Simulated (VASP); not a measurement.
# BaZnPF: formation energy of a vacancy on the Zn site, part 2 of 10

How easily does a vacancy on the Zn site form in BaZnPF? The host is relaxed first, then a supercell is run with and without the defect. The start is a cell from a database of measured crystal structures.

VASP 6.6.1, plane waves and PAW; the level of theory is named at each step.

So far. Step 2 (The host at zero pressure): The run ended after 5 ionic steps, 0.029 eV below its first step, once forces and stress met EDIFFG = -0.02. The relaxed cell has a = 4.189, c = 9.555 Å (conventional setting).

### 3. Screening in the host

Level of this step: PBE; plane waves and PAW (Ba_sv, Zn, P, F) (VASP).

Charged cells interact with their images through the host's screening, so the correction needs its dielectric constant.

INCAR

```
SYSTEM = BaZnPF
PREC = Accurate
ENCUT = 400
EDIFF = 1E-08
NELM = 120
ISMEAR = 0
SIGMA = 0.05
LREAL = .FALSE.
ALGO = Normal
GGA = PE
NBANDS = 42
LWAVE = .FALSE.
LCHARG = .FALSE.
KPAR = 4
LASPH = .TRUE.
LEPSILON = .TRUE.
IBRION = 8
NSW = 1
```

POSCAR

```
BaZnPF
1.0
    4.1894091261      0.0000000000      0.0000000000
    0.0000000000      4.1894091261      0.0000000000
    0.0000000000      0.0000000000      9.5549875554
Ba Zn P F
2 2 2 2
Direct
    0.0000000000      0.5000000000      0.6700992224
    0.5000000000      0.0000000000      0.3299007776
    0.0000000000      0.0000000000      0.0000000000
    0.5000000000      0.5000000000      0.0000000000
    0.5000000000      0.0000000000      0.8523970059
    0.0000000000      0.5000000000      0.1476029941
    0.0000000000      0.0000000000      0.5000000000
    0.5000000000      0.5000000000      0.5000000000
```

KPOINTS

```
Automatic mesh
0
Gamma
5 5 3
0 0 0
```

Potentials, in the order of the species: Ba_sv, Zn, P and F (PBE family, release 64).

On the command line:

```sh
> mpirun -np 4 vasp_std
```

The log of the run:

```text
[... set-up lines as in an earlier step ...]
 entering main loop
       N       E                     dE             d eps       ncg     rms          rms(c)
DAV:   1     0.594473437463E+03    0.59447E+03   -0.26998E+04  1008   0.141E+03
DAV:   2     0.359565573500E+02   -0.55852E+03   -0.53234E+03  1116   0.367E+02
DAV:   3    -0.350174350647E+02   -0.70974E+02   -0.70417E+02  1146   0.147E+02
DAV:   4    -0.385140623542E+02   -0.34966E+01   -0.34864E+01  1376   0.283E+01
DAV:   5    -0.386163536317E+02   -0.10229E+00   -0.10224E+00  1440   0.473E+00    0.114E+01
DAV:   6    -0.354175146486E+02    0.31988E+01   -0.12753E+01  1354   0.420E+01    0.766E+00
DAV:   7    -0.354488307037E+02   -0.31316E-01   -0.27568E+00  1216   0.885E+00    0.417E+00
DAV:   8    -0.354236731264E+02    0.25158E-01   -0.18171E-01  1248   0.292E+00    0.118E+00
DAV:   9    -0.354236372633E+02    0.35863E-04   -0.49662E-02  1512   0.195E+00    0.246E-01
DAV:  10    -0.354250964800E+02   -0.14592E-02   -0.78438E-03  1174   0.443E-01    0.146E-01
DAV:  11    -0.354261352666E+02   -0.10388E-02   -0.15614E-03  1152   0.203E-01    0.395E-02
DAV:  12    -0.354261825617E+02   -0.47295E-04   -0.20336E-04  1504   0.697E-02    0.160E-02
DAV:  13    -0.354262016474E+02   -0.19086E-04   -0.26522E-05  1136   0.282E-02    0.787E-03
DAV:  14    -0.354262035381E+02   -0.18907E-05   -0.60292E-06  1376   0.164E-02    0.302E-03
DAV:  15    -0.354262033887E+02    0.14944E-06   -0.18632E-06  1208   0.659E-03    0.152E-03
DAV:  16    -0.354262033145E+02    0.74154E-07   -0.36809E-07  1344   0.339E-03    0.475E-04
DAV:  17    -0.354262032732E+02    0.41346E-07   -0.56590E-08  1128   0.171E-03    0.209E-04
DAV:  18    -0.354262032891E+02   -0.15947E-07   -0.98993E-09   736   0.511E-04    0.132E-04
DAV:  19    -0.354262033019E+02   -0.12793E-07   -0.13107E-09   622   0.238E-04    0.623E-05
DAV:  20    -0.354262033062E+02   -0.43019E-08   -0.61557E-10   594   0.110E-04
   1 F= -.35426203E+02 E0= -.35426203E+02  d E =-.536173E-10
 Linear response reoptimize wavefunctions to high precision
DAV:   1    -0.354262033044E+02    0.18426E-08   -0.13597E-10   594   0.632E-05
DAV:   2    -0.354262033046E+02   -0.23010E-09   -0.44574E-11   594   0.312E-05
DAV:   3    -0.354262033045E+02    0.61846E-10   -0.12952E-11   590   0.201E-05
 Linear response G [H, r] |phi>, progress :
  Direction:   1
       N       E                     dE             d eps       ncg     rms
RMM:   1    -0.199549856829E+03   -0.19955E+03    0.10592E+03  2050   0.109E+02
RMM:   2    -0.198098980580E+03    0.14509E+01   -0.74922E+01  1801   0.308E+01
RMM:   3    -0.199222547344E+03   -0.11236E+01   -0.13106E+01  2152   0.946E+00
RMM:   4    -0.199518714651E+03   -0.29617E+00   -0.26213E+00  2314   0.310E+00
RMM:   5    -0.199568071260E+03   -0.49357E-01   -0.44712E-01  2402   0.124E+00
RMM:   6    -0.199578732908E+03   -0.10662E-01   -0.10206E-01  2468   0.533E-01
RMM:   7    -0.199580640425E+03   -0.19075E-02   -0.18856E-02  2529   0.248E-01
RMM:   8    -0.199581235679E+03   -0.59525E-03   -0.65985E-03  2542   0.121E-01
RMM:   9    -0.199581217094E+03    0.18585E-04    0.84200E-03  2568   0.646E-02
RMM:  10    -0.199581313103E+03   -0.96009E-04    0.44636E-03  2532   0.395E-02
RMM:  11    -0.199581241288E+03    0.71815E-04    0.10533E-03  2530   0.269E-02
RMM:  12    -0.199581297993E+03   -0.56706E-04    0.61332E-04  2494   0.207E-02
RMM:  13    -0.199581245650E+03    0.52343E-04    0.16396E-03  2482   0.173E-02
RMM:  14    -0.199581346388E+03   -0.10074E-03    0.36600E-04  2466   0.152E-02
RMM:  15    -0.199581238722E+03    0.10767E-03    0.17096E-03  2473   0.143E-02
RMM:  16    -0.199581309235E+03   -0.70512E-04    0.40315E-04  2486   0.136E-02
RMM:  17    -0.199581236034E+03    0.73201E-04    0.20800E-03  2505   0.133E-02
RMM:  18    -0.199581284651E+03   -0.48617E-04    0.87860E-04  2500   0.130E-02
RMM:  19    -0.199581252890E+03    0.31761E-04    0.16187E-03  2505   0.129E-02
 Linear response G [H, r] |phi>, progress :
  Direction:   2
       N       E                     dE             d eps       ncg     rms
RMM:   1    -0.222237135844E+03   -0.22224E+03    0.89074E+02  2032   0.108E+02
RMM:   2    -0.232092181523E+03   -0.98550E+01   -0.62079E+01  1751   0.299E+01
RMM:   3    -0.233357393969E+03   -0.12652E+01   -0.10509E+01  2041   0.895E+00
RMM:   4    -0.233579117755E+03   -0.22172E+00   -0.19809E+00  2179   0.274E+00
RMM:   5    -0.233617337584E+03   -0.38220E-01   -0.33108E-01  2273   0.102E+00
RMM:   6    -0.233624943418E+03   -0.76058E-02   -0.57779E-02  2343   0.409E-01
RMM:   7    -0.233626467644E+03   -0.15242E-02    0.15719E-02  2432   0.183E-01
RMM:   8    -0.233626747336E+03   -0.27969E-03   -0.77454E-03  2477   0.867E-02
RMM:   9    -0.233626794360E+03   -0.47023E-04   -0.36632E-04  2513   0.455E-02
RMM:  10    -0.233626837858E+03   -0.43498E-04    0.19061E-04  2491   0.281E-02
RMM:  11    -0.233626816250E+03    0.21607E-04    0.12958E-03  2485   0.200E-02
RMM:  12    -0.233626828852E+03   -0.12601E-04    0.10216E-03  2463   0.156E-02
RMM:  13    -0.233626824788E+03    0.40635E-05    0.68532E-04  2459   0.135E-02
RMM:  14    -0.233626828032E+03   -0.32437E-05    0.10520E-03  2454   0.122E-02
RMM:  15    -0.233626823704E+03    0.43283E-05    0.10621E-03  2456   0.116E-02
RMM:  16    -0.233626816421E+03    0.72830E-05    0.11869E-03  2484   0.112E-02
RMM:  17    -0.233626810370E+03    0.60504E-05    0.10948E-03  2491   0.109E-02
RMM:  18    -0.233626810497E+03   -0.12694E-06    0.14899E-03  2493   0.107E-02
 Linear response G [H, r] |phi>, progress :
  Direction:   3
       N       E                     dE             d eps       ncg     rms
RMM:   1    -0.214133744145E+03   -0.21413E+03    0.99552E+02  2003   0.107E+02
RMM:   2    -0.211947195143E+03    0.21865E+01   -0.75642E+01  1829   0.294E+01
RMM:   3    -0.212951170739E+03   -0.10040E+01   -0.13464E+01  2042   0.947E+00
RMM:   4    -0.213274813294E+03   -0.32364E+00   -0.22621E+00  2179   0.298E+00
RMM:   5    -0.213314594363E+03   -0.39781E-01   -0.35792E-01  2251   0.111E+00
RMM:   6    -0.213322987652E+03   -0.83933E-02   -0.80249E-02  2312   0.465E-01
RMM:   7    -0.213324712299E+03   -0.17246E-02   -0.16691E-02  2391   0.198E-01
RMM:   8    -0.213325034162E+03   -0.32186E-03   -0.24791E-03  2429   0.919E-02
RMM:   9    -0.213325104473E+03   -0.70311E-04   -0.40312E-04  2421   0.470E-02
RMM:  10    -0.213325119240E+03   -0.14767E-04   -0.21026E-04  2390   0.259E-02
RMM:  11    -0.213325125972E+03   -0.67312E-05    0.17257E-04  2370   0.163E-02
RMM:  12    -0.213325125665E+03    0.30647E-06    0.86457E-06  2362   0.112E-02
RMM:  13    -0.213325128010E+03   -0.23445E-05    0.52045E-05  2347   0.859E-03
[...]
first order change of Fermi-energy   0.34989E-02
 force on displaced ion       3 direction 1 :  -3.475   0.000   0.002
 Born effective charge ion    3 direction 1 :   2.389   0.000   0.000
 Linear response progress:
  Degree of freedom:   4/  8
       N       E                     dE             d eps       ncg     rms          rms(c)
RMM:   1    -0.216573126080E+00   -0.21657E+00   -0.94640E-03  2145   0.108E+00
RMM:   2    -0.214690853031E+00    0.18823E-02   -0.18537E-03  2202   0.189E-01    0.822E-02
RMM:   3    -0.214392962789E+00    0.29789E-03   -0.25210E-04  2661   0.488E-02    0.381E-02
RMM:   4    -0.214170600918E+00    0.22236E-03   -0.53894E-05  2760   0.212E-02    0.172E-02
RMM:   5    -0.214040778113E+00    0.12982E-03   -0.14382E-05  2835   0.128E-02    0.426E-03
RMM:   6    -0.214037499817E+00    0.32783E-05   -0.20708E-06  3250   0.406E-03    0.194E-03
RMM:   7    -0.214040749680E+00   -0.32499E-05   -0.28918E-07  3240   0.173E-03    0.323E-04
RMM:   8    -0.214040905351E+00   -0.15567E-06   -0.86493E-08  3597   0.677E-04    0.166E-04
RMM:   9    -0.214040991876E+00   -0.86525E-07   -0.15973E-07  3434   0.339E-04    0.446E-05
RMM:  10    -0.214040811562E+00    0.18031E-06   -0.20665E-07  3746   0.177E-04    0.142E-05
RMM:  11    -0.214040890294E+00   -0.78732E-07   -0.11972E-07  3705   0.102E-04    0.857E-06
RMM:  12    -0.214040886429E+00    0.38655E-08    0.20500E-08  3860   0.665E-05    0.272E-06
 first order change of Fermi-energy   0.95554E-02
 force on displaced ion       3 direction 3 :   0.000   0.000  -5.272
 Born effective charge ion    3 direction 3 :   0.000   0.000   0.457
 Linear response progress:
  Degree of freedom:   5/  8
       N       E                     dE             d eps       ncg     rms          rms(c)
RMM:   1    -0.535823424046E-01   -0.53582E-01    0.20239E-02  4895   0.764E-01
RMM:   2    -0.507178320619E-01    0.28645E-02   -0.47270E-03  3240   0.259E-01    0.112E-01
RMM:   3    -0.510003418668E-01   -0.28251E-03   -0.67842E-04  3416   0.867E-02    0.531E-02
RMM:   4    -0.513570588475E-01   -0.35672E-03   -0.24181E-04  3530   0.460E-02    0.164E-02
RMM:   5    -0.513933981879E-01   -0.36339E-04   -0.31631E-05  3852   0.155E-02    0.693E-03
RMM:   6    -0.514120937082E-01   -0.18696E-04   -0.89326E-06  4155   0.626E-03    0.304E-03
RMM:   7    -0.514188144263E-01   -0.67207E-05   -0.18725E-06  4461   0.264E-03    0.630E-04
RMM:   8    -0.514223195987E-01   -0.35052E-05   -0.38425E-07  4729   0.119E-03    0.275E-04
RMM:   9    -0.514226843603E-01   -0.36476E-06   -0.13104E-07  4569   0.564E-04    0.122E-04
RMM:  10    -0.514225419487E-01    0.14241E-06    0.56029E-07  4939   0.274E-04    0.364E-05
RMM:  11    -0.514225671159E-01   -0.25167E-07   -0.38452E-07  4884   0.148E-04    0.791E-06
RMM:  12    -0.514225602944E-01    0.68216E-08    0.30756E-07  5165   0.903E-05    0.592E-06
RMM:  13    -0.514225648282E-01   -0.45338E-08   -0.11869E-07  5046   0.608E-05    0.243E-06
RMM:  14    -0.514225667291E-01   -0.19008E-08    0.56647E-08  4880   0.480E-05    0.139E-06
 first order change of Fermi-energy   0.14174E-01
 force on displaced ion       5 direction 1 :  -2.695   0.000  -0.000
 Born effective charge ion    5 direction 1 :  -4.179   0.000  -0.000
 Linear response progress:
  Degree of freedom:   6/  8
       N       E                     dE             d eps       ncg     rms          rms(c)
RMM:   1    -0.630943090881E-01   -0.63094E-01    0.12921E-02  2224   0.741E-01
RMM:   2    -0.594512063583E-01    0.36431E-02   -0.44406E-03  1626   0.234E-01    0.125E-01
RMM:   3    -0.594466283913E-01    0.45780E-05   -0.63649E-04  1729   0.826E-02    0.661E-02
RMM:   4    -0.595629554585E-01   -0.11633E-03   -0.35106E-04  1737   0.445E-02    0.211E-02
RMM:   5    -0.595218838303E-01    0.41072E-04   -0.60391E-05  1894   0.175E-02    0.108E-02
RMM:   6    -0.595065793701E-01    0.15304E-04   -0.16278E-05  1942   0.731E-03    0.417E-03
RMM:   7    -0.595049039674E-01    0.16754E-05   -0.17056E-06  2001   0.293E-03    0.147E-03
RMM:   8    -0.595056820432E-01   -0.77808E-06   -0.15771E-06  2014   0.139E-03    0.517E-04
RMM:   9    -0.595064392310E-01   -0.75719E-06   -0.65546E-07  2151   0.640E-04    0.149E-04
RMM:  10    -0.595062305452E-01    0.20869E-06    0.65259E-07  2225   0.310E-04    0.591E-05
RMM:  11    -0.595060764116E-01    0.15413E-06   -0.96874E-07  2315   0.157E-04    0.178E-05
RMM:  12    -0.595061581309E-01   -0.81719E-07   -0.24246E-07  2339   0.933E-05    0.970E-06
RMM:  13    -0.595061426451E-01    0.15486E-07   -0.36996E-07  2419   0.616E-05    0.414E-06
RMM:  14    -0.595061246122E-01    0.18033E-07   -0.27317E-07  2300   0.487E-05    0.227E-06
RMM:  15    -0.595061166367E-01    0.79755E-08   -0.41731E-08  2344   0.403E-05    0.118E-06
 first order change of Fermi-energy   0.33884E+00
 force on displaced ion       5 direction 3 :   0.000   0.000  -7.085
 Born effective charge ion    5 direction 3 :   0.000   0.000  -1.519
 Linear response progress:
  Degree of freedom:   7/  8
       N       E                     dE             d eps       ncg     rms          rms(c)
RMM:   1    -0.535233931596E+00   -0.53523E+00    0.70393E-01  3920   0.237E+00
RMM:   2    -0.532957334499E+00    0.22766E-02   -0.13789E-02  3141   0.325E-01    0.935E-02
RMM:   3    -0.534519009555E+00   -0.15617E-02   -0.19023E-03  3710   0.101E-01    0.549E-02
RMM:   4    -0.536221794357E+00   -0.17028E-02   -0.42121E-04  3654   0.611E-02    0.117E-02
RMM:   5    -0.536411435874E+00   -0.18964E-03   -0.80736E-05  4340   0.180E-02    0.544E-03
RMM:   6    -0.536403880900E+00    0.75550E-05   -0.69580E-06  4289   0.690E-03    0.954E-04
RMM:   7    -0.536404707538E+00   -0.82664E-06   -0.13805E-06  4795   0.240E-03    0.465E-04
RMM:   8    -0.536402406437E+00    0.23011E-05   -0.49588E-07  4608   0.113E-03    0.129E-04
RMM:   9    -0.536402145277E+00    0.26116E-06   -0.31999E-07  4945   0.442E-04    0.703E-05
RMM:  10    -0.536401979554E+00    0.16572E-06    0.33820E-08  4798   0.243E-04    0.222E-05
RMM:  11    -0.536401996830E+00   -0.17276E-07   -0.11777E-07  5065   0.142E-04    0.123E-05
RMM:  12    -0.536401985288E+00    0.11541E-07   -0.74081E-08  4923   0.104E-04    0.445E-06
RMM:  13    -0.536401963722E+00    0.21567E-07   -0.71380E-08  4960   0.859E-05    0.117E-06
RMM:  14    -0.536401965331E+00   -0.16088E-08   -0.71227E-08  5071   0.780E-05    0.648E-07
 first order change of Fermi-energy  -0.14895E-01
 force on displaced ion       7 direction 1 :  -3.547   0.000  -0.000
 Born effective charge ion    7 direction 1 :  -1.377   0.000   0.000
 Linear response progress:
  Degree of freedom:   8/  8
       N       E                     dE             d eps       ncg     rms          rms(c)
RMM:   1    -0.545246837161E+00   -0.54525E+00    0.70081E-01  3000   0.232E+00
RMM:   2    -0.543475857133E+00    0.17710E-02   -0.12288E-02  2372   0.308E-01    0.122E-01
RMM:   3    -0.544923401348E+00   -0.14475E-02   -0.18260E-03  2879   0.104E-01    0.671E-02
RMM:   4    -0.546571116578E+00   -0.16477E-02   -0.55867E-04  2844   0.695E-02    0.123E-02
RMM:   5    -0.546685296582E+00   -0.11418E-03   -0.99932E-05  3214   0.211E-02    0.666E-03
RMM:   6    -0.546693137975E+00   -0.78414E-05   -0.79318E-06  3195   0.813E-03    0.186E-03
RMM:   7    -0.546685425768E+00    0.77122E-05   -0.13823E-06  3332   0.318E-03    0.767E-04
RMM:   8    -0.546683072541E+00    0.23532E-05   -0.52383E-07  3363   0.145E-03    0.197E-04
RMM:   9    -0.546683061606E+00    0.10935E-07    0.15356E-07  3634   0.591E-04    0.602E-05
RMM:  10    -0.546683281328E+00   -0.21972E-06    0.56464E-08  3672   0.284E-04    0.293E-05
RMM:  11    -0.546683310064E+00   -0.28736E-07    0.54820E-08  3735   0.155E-04    0.166E-05
RMM:  12    -0.546683326467E+00   -0.16402E-07   -0.72338E-09  3677   0.110E-04    0.527E-06
RMM:  13    -0.546683325450E+00    0.10161E-08   -0.74343E-09  3742   0.844E-05    0.237E-06
 first order change of Fermi-energy   0.22962E-01
 force on displaced ion       7 direction 3 :   0.000   0.000  -3.545
 Born effective charge ion    7 direction 3 :   0.000   0.000  -2.584
 Born effective charges drift removed
 Linear response finished
```

It took 8.8 min on 4 MPI ranks of Intel Xeon Platinum 8488C (Sapphire Rapids), shared host; peak memory 2.4 GiB; 35 min of CPU time.

[end of part 2 of 10]

[Lines on the potential files, build, host, timing and source positions are cut from VASP's logs without a mark.]

[Logs are printed without paths, hosts, clocks, repeated set-up lines and the standing remarks that a program may print on its own settings, such as how far it seeks lower states.]

[Hosts, paths, dates, database ids (printed as entryN), source tags and the programs' standing remarks are cut or masked in the printed files.]

[In band tables of VASP the shares of atoms and orbitals are scaled to a sum of 1 inside the atoms' spheres.]

[Runs that stopped without an error message from VASP are left out.]
